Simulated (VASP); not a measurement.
```yaml
crystal:
  lattice:
    - [2.97744, 0.00000, 0.00000]
    - [0.00000, 3.01322, 0.00000]
    - [0.00000, 0.00000, 3.04792]
  atoms:
    - { symbol: Al, position: [0.50000, 0.50000, 0.50000] }
    - { symbol: Ru, position: [0.02545, 0.00000, 0.00000] }
```

The base run (VASP): PBE GGA, plane waves, VASP's PBE PAW potentials (set 64). Settings: 400 eV cut-off, 11×11×11 Γ-centred mesh, first-order Methfessel-Paxton smearing of 0.10 eV, potentials Al Ru_pv.

One setting is varied; ΔE counts from the base run. The base run took about 10 core-seconds. Times come from single runs on busy shared machines, so they are rough: good to a factor of about 2.

Pressures at a finite cut-off, here 400 eV, hold a Pulay part, which wasn't tested here.

```csv
setting,cost over the base run,electronic steps,ΔE (meV/atom),pressure (GPa)
SYMPREC = 1E-3,within a factor of 2,12,0.0,-1.81
ISYM = 1,within a factor of 2,12,0.0,-1.81
base run,reference,12,0.0,-1.81
ISYM = 0,about 3 times,12,0.0,-1.81
ISYM = -1,…,12,0.0,-1.81
```

Question: Complete the blanks.

Answer: 
- ISYM = -1, cost over the base run: about 6 times

Left out are runs that failed, have no time on record or changed the cell.

The compound is RuAl in the CsCl type structure. The cell was not relaxed at this level, it is distorted from the ideal structure.
